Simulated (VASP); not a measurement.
# A slab model of F-SiC-F chair under F-SiC-H chair, AB, part 2 of 4

How does F-SiC-F chair under F-SiC-H chair, AB behave as a surface?

VASP 6.6.1; PBEsol with D3(BJ); plane waves and PAW (F, C, Si, H).

So far. Step 2 (Relaxing the slab): The run used up its steps with a largest force of 0.13 eV/Å at its last finished step, so it is continued.

**3. Going on with the relaxation**

The relaxation goes on from its last finished geometry.

The input, INCAR:

```
SYSTEM = Si2HC2F3
PREC = Normal
ENCUT = 520
EDIFF = 1E-05
NELM = 120
ISMEAR = -1
SIGMA = 0.05
LREAL = .FALSE.
ALGO = Fast
GGA = PS
IVDW = 12
NBANDS = 27
LORBIT = 11
LWAVE = .FALSE.
LCHARG = .FALSE.
KPAR = 4
LASPH = .TRUE.
IBRION = 2
NSW = 40
ISIF = 3
EDIFFG = -0.02
POTIM = 0.25
IDIPOL = 3
LDIPOL = .TRUE.
DIPOL = 0.5 0.5 0.498
LATTICE_CONSTRAINTS = .TRUE. .TRUE. .FALSE.
```

The input, POSCAR:

```
Si2HC2F3
1.0
    3.1132478166      0.0000000000      0.0000000000
   -1.5566239083      2.6961516975      0.0000000000
    0.0000000000      0.0000000000     27.5066666667
F C Si H
3 2 2 1
Direct
    0.6666666667      0.3333333333      0.3395511066
    0.3333333333      0.6666666667      0.4703433042
    0.6666666667      0.3333333333      0.6561307358
    0.6666666667      0.3333333333      0.3917286387
    0.0000000000      0.0000000000      0.5781729842
    0.3333333333      0.6666666667      0.4119287921
    0.6666666667      0.3333333333      0.5981708020
    0.0000000000      0.0000000000      0.5379775143
```

The input, KPOINTS:

```
Automatic mesh
0
Gamma
12 12 1
0 0 0
```

Potentials, in the order of the species: F, C, Si and H (PBE family, release 64).

Command:

```console
$ mpirun -np 4 vasp_std
```

What it wrote:

```text
[banner, memory and clock lines left out]
running    4 mpi-ranks, on    1 nodes
 distrk:  each k-point on    1 cores,    4 groups
 distr:  one band on    1 cores,    1 groups

 POSCAR found type information on POSCAR F C SiH
 POSCAR found :  4 types and       8 ions
 [... a notice as in an earlier step ...]

 LDA part: xc-table for (Slater+PW92), standard interpolation
 POSCAR, INCAR and KPOINTS ok, starting setup
 FFT: planning ... GRIDC
 FFT: planning ... GRID_SOFT
 FFT: planning ... GRID
 WAVECAR not read
 entering main loop
       N       E                     dE             d eps       ncg     rms          rms(c)
DAV:   1     0.317384963171E+03    0.31738E+03   -0.16690E+04  1042   0.114E+03
DAV:   2    -0.156525943202E+02   -0.33304E+03   -0.32149E+03  1391   0.279E+02
DAV:   3    -0.532863585737E+02   -0.37634E+02   -0.37442E+02  1219   0.102E+02
DAV:   4    -0.540397155084E+02   -0.75336E+00   -0.75108E+00  1348   0.163E+01
DAV:   5    -0.540536121102E+02   -0.13897E-01   -0.13869E-01  1366   0.213E+00    0.149E+01
RMM:   6    -0.498864317072E+02    0.41672E+01   -0.87897E+00  1026   0.143E+01    0.710E+00
RMM:   7    -0.496498528873E+02    0.23658E+00   -0.27750E+00  1026   0.728E+00    0.303E+00
RMM:   8    -0.495593924085E+02    0.90460E-01   -0.18916E-01  1027   0.257E+00    0.878E-01
RMM:   9    -0.495596029105E+02   -0.21050E-03   -0.64099E-02  1032   0.139E+00    0.232E-01
RMM:  10    -0.495587370544E+02    0.86586E-03   -0.11314E-02  1086   0.573E-01    0.126E-01
RMM:  11    -0.495591838916E+02   -0.44684E-03   -0.25550E-03  1082   0.267E-01    0.929E-02
RMM:  12    -0.495592029674E+02   -0.19076E-04   -0.89243E-04  1056   0.157E-01    0.599E-02
RMM:  13    -0.495592049171E+02   -0.19497E-05   -0.25434E-04  1033   0.904E-02    0.228E-02
RMM:  14    -0.495593212994E+02   -0.11638E-03   -0.92625E-05   977   0.532E-02    0.111E-02
RMM:  15    -0.495593780446E+02   -0.56745E-04   -0.38702E-05   833   0.319E-02    0.540E-03
RMM:  16    -0.495594426732E+02   -0.64629E-04   -0.13130E-05   678   0.184E-02    0.488E-03
RMM:  17    -0.495594706708E+02   -0.27998E-04   -0.36313E-06   646   0.974E-03    0.255E-03
RMM:  18    -0.495595035438E+02   -0.32873E-04   -0.44126E-06   669   0.975E-03    0.220E-03
RMM:  19    -0.495595144381E+02   -0.10894E-04   -0.13395E-06   583   0.568E-03    0.125E-03
RMM:  20    -0.495595186590E+02   -0.42209E-05   -0.41120E-07   411   0.405E-03
   1 F= -.50162505E+02 E0= -.50159837E+02  d E =-.501625E+02
 curvature:   0.00 expect dE= 0.000E+00 dE for cont linesearch  0.000E+00
 trial: gam= 0.00000 g(F)=  0.166E-02 g(S)=  0.684E-04 ort = 0.000E+00 (trialstep = 0.100E+01)
 search vector abs. value=  0.173E-02
 bond charge predicted
       N       E                     dE             d eps       ncg     rms          rms(c)
DAV:   1    -0.495611071750E+02   -0.15927E-02   -0.15858E-01  1288   0.292E+00    0.148E-01
RMM:   2    -0.495613474058E+02   -0.24023E-03   -0.38777E-03  1031   0.404E-01    0.525E-02
RMM:   3    -0.495613620939E+02   -0.14688E-04   -0.33665E-04  1034   0.127E-01    0.398E-02
RMM:   4    -0.495613261230E+02    0.35971E-04   -0.73297E-05   934   0.532E-02    0.204E-02
RMM:   5    -0.495613542183E+02   -0.28095E-04   -0.20262E-05   700   0.290E-02    0.770E-03
RMM:   6    -0.495613607678E+02   -0.65494E-05   -0.47979E-06   652   0.142E-02
   2 F= -.50163846E+02 E0= -.50161158E+02  d E =-.134140E-02
[...]
3 F= -.50164412E+02 E0= -.50161704E+02  d E =-.190697E-02
[...]
4 F= -.50164530E+02 E0= -.50161942E+02  d E =-.118735E-03
[...]
5 F= -.50164605E+02 E0= -.50161958E+02  d E =-.193520E-03
[...]
6 F= -.50164694E+02 E0= -.50162054E+02  d E =-.888459E-04
 trial-energy change:   -0.000089  1 .order   -0.000087   -0.000127   -0.000047
 step:   1.8454(harm=  1.8454)  dis= 0.00104  next Energy=   -50.164707 (dE=-0.102E-03)
 bond charge predicted
       N       E                     dE             d eps       ncg     rms          rms(c)
DAV:   1    -0.495618699743E+02    0.18890E-03   -0.35707E-03  1197   0.456E-01    0.822E-02
RMM:   2    -0.495617630383E+02    0.10694E-03   -0.37118E-04  1024   0.117E-01    0.183E-02
RMM:   3    -0.495617611510E+02    0.18873E-05   -0.38103E-05   810   0.374E-02
   7 F= -.50164702E+02 E0= -.50162024E+02  d E =-.967367E-04
 curvature:  -1.18 expect dE=-0.138E-04 dE for cont linesearch -0.495E-07
 trial: gam= 0.00159 g(F)=  0.115E-04 g(S)=  0.225E-06 ort = 0.243E-05 (trialstep = 0.129E+01)
 search vector abs. value=  0.118E-04
 reached required accuracy - stopping structural energy minimisation
```

The job ended after 45 s (4 MPI ranks of Intel Xeon 6975P-C (Granite Rapids), shared host; peak memory 1.2 GiB).

Parts of OUTCAR (step 3):

```text
  LATTYP: Found a hexagonal cell.
 ALAT       =     3.1132478166
 C/A-ratio  =     8.8353604618

The static configuration has the point symmetry C_3v.

 Found     19 irreducible k-points:

   ENCUT  =  520.0 eV  38.22 Ry    6.18 a.u.   5.79  5.79 51.14*2*pi/ulx,y,z

   NELECT =      38.0000    total number of electrons

 Edisp (eV)   -0.60264

 dipolmoment           0.000000      0.000000      0.143063 electrons x Angstroem

 E-fermi :  -3.1242

 k-point     1 :       0.0000    0.0000    0.0000
  band No.  band energies     occupation
    ...
     16      -5.0617      2.00000
     17      -5.0617      2.00000
     18      -3.3357      1.97132
     19      -3.0721      0.52150
     20      -3.0721      0.52147
     21       0.7579      0.00000
     22       2.2210      0.00000
     23       2.3164      0.00000
     24       2.4145      0.00000
     25       2.4145      0.00000
    ...

 k-point     2 :       0.0833    0.0000    0.0000
  band No.  band energies     occupation
    ...
     16      -5.4617      2.00000
     17      -5.1629      2.00000
     18      -3.5948      1.99984
     19      -3.1975      1.62450
     20      -3.0748      0.54239
     21       0.9747      0.00000
     22       2.1443      0.00000
     23       2.4421      0.00000
     24       2.5310      0.00000
     25       2.7415      0.00000
    ...

 Edisp (eV)   -0.60294

  Total       0.00611     0.00611    -0.03114    -0.00000     0.00000     0.00000
  in kB       0.04241     0.04241    -0.21618    -0.00000     0.00000     0.00000
  external pressure =       -0.04 kB  Pullay stress =        0.00 kB

  energy-cutoff  :      520.00
  volume of cell :      230.79
      direct lattice vectors                 reciprocal lattice vectors
     3.112608977 -0.000000000  0.000000000     0.321273892  0.185487568  0.000000000
    -1.556304489  2.695598446  0.000000000     0.000000000  0.370975136  0.000000000
     0.000000000  0.000000000 27.506666667     0.000000000  0.000000000  0.036354823

 POSITION                                       TOTAL-FORCE (eV/Angst)
 -----------------------------------------------------------------------------------
      1.55630      0.89853      9.33438         0.000000     -0.000000     -0.002140
     -0.00000      1.79707     12.94312         0.000000     -0.000000     -0.002827
      1.55630      0.89853     18.05716         0.000000      0.000000      0.001546
      1.55630      0.89853     10.76943        -0.000000     -0.000000     -0.004077
      0.00000      0.00000     15.89928        -0.000000     -0.000000      0.010493
     -0.00000      1.79707     11.33303        -0.000000     -0.000000     -0.015824
      1.55630      0.89853     16.45988        -0.000000     -0.000000      0.005120
      0.00000      0.00000     14.79037        -0.000000     -0.000000      0.007709
 -----------------------------------------------------------------------------------
    total drift:                               -0.000017     -0.000029     -0.006065

  FREE ENERGIE OF THE ION-ELECTRON SYSTEM (eV)
  ---------------------------------------------------
  free  energy   TOTEN  =       -50.1647020021 eV

  energy  without entropy=      -50.1593461356  energy(sigma->0) =      -50.16202407

 reached required accuracy - stopping structural energy minimisation

 vacuum level on the upper side and lower side of the slab         5.579         2.450

 total charge
# of ion       s       p       d       tot
------------------------------------------
    1        1.749   4.308   0.000   6.057
    2        1.745   4.376   0.000   6.122
    3        1.746   4.379   0.000   6.125
    4        0.828   1.628   0.000   2.455
    5        0.836   1.729   0.000   2.565
    6        0.722   0.970   0.000   1.693
    7        0.706   0.958   0.000   1.664
    8        0.603   0.046   0.000   0.649
--------------------------------------------------
tot          8.935  18.395   0.000  27.330

[... 3 parts as in an earlier step ...]

[... 7 further parts left out ...]
```

CONTCAR:

```
Si2HC2F3
   1.00000000000000
     3.1126089772103662   -0.0000000000000000    0.0000000000000000
    -1.5563044886051831    2.6955984463596092    0.0000000000000000
     0.0000000000000000    0.0000000000000000   27.5066666666999993
  F               C               Si              H
     3     2     2     1
Direct
     0.6666666667000030    0.3333333332999970    0.3393498329323695
     0.3333333332999970    0.6666666667000030    0.4705449714031474
     0.6666666667000030    0.3333333332999970    0.6564647361542622
     0.6666666667000030    0.3333333332999970    0.3915208090173708
     0.0000000000000000    0.0000000000000000    0.5780156046323055
     0.3333333332999970    0.6666666667000030    0.4120104238039385
     0.6666666667000030    0.3333333332999970    0.5983960371315460
     0.0000000000000000    0.0000000000000000    0.5377014628250609
```

The PAW data sets were made with PBE, which is usual practice but a small mismatch for other functionals. The run keeps the 6 symmetry operations of its start, so it cannot find a distortion of lower symmetry.

Step by step:

| step | energy less that of the first step (eV) | largest force (eV/Å) | pressure (GPa) | volume (Å³) |
| --- | --- | --- | --- | --- |
| 1 | 0.0000 | 0.1244 | 0.22 | 230.89 |
| 2 | -0.0013 | 0.0873 | 0.10 | 231.03 |
| 3 | -0.0019 | 0.0950 | -0.05 | 231.22 |
| 4 | -0.0020 | 0.0921 | -0.05 | 231.08 |
| 5 | -0.0021 | 0.0312 | -0.07 | 231.13 |
| 6 | -0.0022 | 0.0219 | -0.02 | 230.92 |
| 7 | -0.0022 | 0.0158 | 0.00 | 230.79 |

| cell as run | before | after | change |
| --- | --- | --- | --- |
| a (Å) | 3.113 | 3.113 | -0.0 % |
| b (Å) | 3.113 | 3.113 | -0.0 % |

The relaxed structure:

```cif
data_structure
_symmetry_space_group_name_H-M 'P 1'
_symmetry_Int_Tables_number 1
_cell_length_a 3.1126
_cell_length_b 3.1126
_cell_length_c 27.5067
_cell_angle_alpha 90.000
_cell_angle_beta 90.000
_cell_angle_gamma 120.000
_cell_volume 230.79
loop_
_atom_site_label
_atom_site_type_symbol
_atom_site_fract_x
_atom_site_fract_y
_atom_site_fract_z
_atom_site_occupancy
F1 F 0.66667 0.33333 0.33935 1
F2 F 0.33333 0.66667 0.47054 1
F3 F 0.66667 0.33333 0.65646 1
C4 C 0.66667 0.33333 0.39152 1
C5 C 0.00000 0.00000 0.57802 1
Si6 Si 0.33333 0.66667 0.41201 1
Si7 Si 0.66667 0.33333 0.59840 1
H8 H 0.00000 0.00000 0.53770 1
```

Numbers from this step:

* electronic cycles: 46
* electrons: 38
* free energy (TOTEN): -50.1647 eV
* energy at zero smearing: -50.1620 eV
* Fermi energy: -3.124 eV
* metallic: yes
* dipole moment: 0, 0, 0.1431 e·Å

The run ended after 7 ionic steps, 0.002 eV below its first step, once forces and stress met EDIFFG = -0.02.

VASP counts the dipole in electrons times Å, so a positive number points the physical dipole along −c.

**4. Potential and states of the slab**

A static run writes the electrostatic potential without exchange and correlation (LVHAR), which is flat in the vacuum and gives the level to count from. The dipole correction cancels the field that unlike faces would set up across the vacuum.

The input, INCAR:

```
SYSTEM = Si2HC2F3
PREC = Normal
ENCUT = 520
EDIFF = 1E-06
NELM = 120
ISMEAR = -1
SIGMA = 0.05
LREAL = .FALSE.
ALGO = Fast
GGA = PS
IVDW = 12
NBANDS = 39
LORBIT = 11
LWAVE = .FALSE.
LCHARG = .TRUE.
LASPH = .TRUE.
IDIPOL = 3
LDIPOL = .TRUE.
DIPOL = 0.5 0.5 0.498
LVHAR = .TRUE.
LVACPOTAV = .TRUE.
LELF = .TRUE.
NEDOS = 1500
```

The input, POSCAR:

```
Si2HC2F3
1.0
    3.1126089772      0.0000000000      0.0000000000
   -1.5563044886      2.6955984464      0.0000000000
    0.0000000000      0.0000000000     27.5066666667
F C Si H
3 2 2 1
Direct
    0.6666666667      0.3333333333      0.3393498329
    0.3333333333      0.6666666667      0.4705449714
    0.6666666667      0.3333333333      0.6564647362
    0.6666666667      0.3333333333      0.3915208090
    0.0000000000      0.0000000000      0.5780156046
    0.3333333333      0.6666666667      0.4120104238
    0.6666666667      0.3333333333      0.5983960371
    0.0000000000      0.0000000000      0.5377014628
```

KPOINTS is that of step 3.

The input, KPOINTS_OPT:

```
Line mode
14
Line-mode
Reciprocal
  0.00000000   0.00000000   0.00000000 GAMMA
  0.50000000   0.00000000   0.00000000 M

  0.50000000   0.00000000   0.00000000 M
  0.33333333   0.33333333   0.00000000 K

  0.33333333   0.33333333   0.00000000 K
  0.00000000   0.00000000   0.00000000 GAMMA
```

Command:

```console
$ mpirun -np 4 vasp_std
```

What it wrote:

```text
[banner, memory and clock lines left out]
running    4 mpi-ranks, on    1 nodes
 distrk:  each k-point on    4 cores,    1 groups
 distr:  one band on    1 cores,    4 groups

 POSCAR found type information on POSCAR F C SiH
 POSCAR found :  4 types and       8 ions
 [... a notice as in an earlier step ...]

 LDA part: xc-table for (Slater+PW92), standard interpolation
|                                                                             |
|           W    W    AA    RRRRR   N    N  II  N    N   GGGG   !!!           |
|           W    W   A  A   R    R  NN   N  II  NN   N  G    G  !!!           |
|           W    W  A    A  R    R  N N  N  II  N N  N  G       !!!           |
|           W WW W  AAAAAA  RRRRR   N  N N  II  N  N N  G  GGG   !            |
|           WW  WW  A    A  R   R   N   NN  II  N   NN  G    G                |
|           W    W  A    A  R    R  N    N  II  N    N   GGGG   !!!           |
|                                                                             |
|     The number of bands has been changed from the values supplied in        |
|     The orbitals not found in the WAVECAR file will be initialized with     |
|     random numbers, which is usually adequate. For correlated               |
|     calculations, however, you should redo the groundstate calculation.     |
|     I found NBANDS = 39. Now, NBANDS = 40.                                  |
|                                                                             |

 POSCAR, INCAR and KPOINTS ok, starting setup
 FFT: planning ... GRIDC
 FFT: planning ... GRID_SOFT
 FFT: planning ... GRID
 WAVECAR not read
 entering main loop
       N       E                     dE             d eps       ncg     rms          rms(c)
DAV:   1     0.249966348378E+03    0.24997E+03   -0.16085E+04  1544   0.772E+02
DAV:   2    -0.296625141568E+02   -0.27963E+03   -0.26642E+03  1992   0.202E+02
DAV:   3    -0.536436429033E+02   -0.23981E+02   -0.23738E+02  1944   0.607E+01
DAV:   4    -0.540170779115E+02   -0.37344E+00   -0.37308E+00  1912   0.876E+00
DAV:   5    -0.540227904128E+02   -0.57125E-02   -0.57123E-02  2016   0.102E+00    0.148E+01
RMM:   6    -0.499430788402E+02    0.40797E+01   -0.56281E+00  1800   0.846E+00    0.679E+00
RMM:   7    -0.496422234592E+02    0.30086E+00   -0.10989E+00  1947   0.366E+00    0.307E+00
RMM:   8    -0.495652432180E+02    0.76980E-01   -0.81974E-02  2009   0.135E+00    0.623E-01
RMM:   9    -0.495670830117E+02   -0.18398E-02   -0.23846E-02  1969   0.621E-01    0.334E-01
RMM:  10    -0.495613111080E+02    0.57719E-02   -0.33785E-03  2066   0.250E-01    0.142E-01
RMM:  11    -0.495613872109E+02   -0.76103E-04   -0.17271E-03  2056   0.155E-01    0.944E-02
RMM:  12    -0.495613445714E+02    0.42640E-04   -0.33621E-04  1977   0.789E-02    0.469E-02
RMM:  13    -0.495613605644E+02   -0.15993E-04   -0.10944E-04  2049   0.452E-02    0.231E-02
RMM:  14    -0.495614666552E+02   -0.10609E-03   -0.38182E-05  2075   0.265E-02    0.843E-03
RMM:  15    -0.495615181101E+02   -0.51455E-04   -0.14134E-05  2108   0.146E-02    0.433E-03
RMM:  16    -0.495615918494E+02   -0.73739E-04   -0.51651E-06  2008   0.806E-03    0.568E-03
RMM:  17    -0.495616153488E+02   -0.23499E-04   -0.16362E-06  1809   0.434E-03    0.173E-03
RMM:  18    -0.495616504104E+02   -0.35062E-04   -0.17564E-06  1858   0.370E-03    0.916E-04
RMM:  19    -0.495616567686E+02   -0.63582E-05   -0.34082E-07  1742   0.185E-03    0.996E-04
RMM:  20    -0.495616613920E+02   -0.46233E-05   -0.11613E-07  1717   0.115E-03    0.752E-04
RMM:  21    -0.495616637656E+02   -0.23737E-05   -0.55022E-08  1578   0.976E-04    0.445E-04
RMM:  22    -0.495616652048E+02   -0.14392E-05   -0.18770E-08  1525   0.838E-04    0.361E-04
RMM:  23    -0.495616654696E+02   -0.26478E-06   -0.35493E-09  1272   0.552E-04
|                                                                             |
|           W    W    AA    RRRRR   N    N  II  N    N   GGGG   !!!           |
|           W    W   A  A   R    R  NN   N  II  NN   N  G    G  !!!           |
|           W    W  A    A  R    R  N N  N  II  N N  N  G       !!!           |
|           W WW W  AAAAAA  RRRRR   N  N N  II  N  N N  G  GGG   !            |
|           WW  WW  A    A  R   R   N   NN  II  N   NN  G    G                |
|           W    W  A    A  R    R  N    N  II  N    N   GGGG   !!!           |
|                                                                             |
|     Did not find any points to average over, which means that no vacuum     |
|     field-free region was found. Please increase the size of  your cell     |
|     in the dimension of the dipole correction to obtain accurate            |
|     workfunction values.                                                    |
|                                                                             |

   1 F= -.50164606E+02 E0= -.50161922E+02  d E =-.536863E-02
 Start KPOINTS_OPT (optional k-point list driver)
k-point batch [1-19\42]
       N       E                     dE             ncg
DAV:   1    -0.313431177872E+04   -0.19584E+05     1528
DAV:   2    -0.836021984690E+04   -0.52259E+04     1936
DAV:   3    -0.886096067521E+04   -0.50074E+03     1952
DAV:   4    -0.886924888513E+04   -0.82882E+01     1904
DAV:   5    -0.886939527255E+04   -0.14639E+00     2040
DAV:   6    -0.886939824535E+04   -0.29728E-02     1984
DAV:   7    -0.886939833413E+04   -0.88783E-04     2096
DAV:   8    -0.886939833576E+04   -0.16328E-05     1688
DAV:   9    -0.886939833586E+04   -0.91937E-07     1408
[...]
k-point batch [39-42\42]
       N       E                     dE             ncg
DAV:   1     0.181993910742E+05   -0.70740E+03      320
DAV:   2     0.170388246183E+05   -0.11606E+04      392
DAV:   3     0.169166218406E+05   -0.12220E+03      384
DAV:   4     0.169145933202E+05   -0.20285E+01      384
DAV:   5     0.169145555352E+05   -0.37785E-01      416
DAV:   6     0.169145545739E+05   -0.96127E-03      400
DAV:   7     0.169145545491E+05   -0.24772E-04      416
DAV:   8     0.169145545484E+05   -0.68186E-06      384
```

Wall time 47 s (4 MPI ranks); peak memory 0.93 GiB; 3 min of CPU time.

(Part 2 of 4 ends here.)

[Lines on the potential files, build, host, timing and source positions are cut from VASP's logs without a mark.]

[Logs are printed without paths, hosts, clocks, repeated set-up lines and the standing remarks that a program may print on its own settings, such as how far it seeks lower states.]

[Hosts, paths, dates, database ids (printed as entryN), source tags and the programs' standing remarks are cut or masked in the printed files.]

[Runs that stopped without an error message from VASP are left out.]

[In band tables of VASP the shares of atoms and orbitals are scaled to a sum of 1 inside the atoms' spheres.]
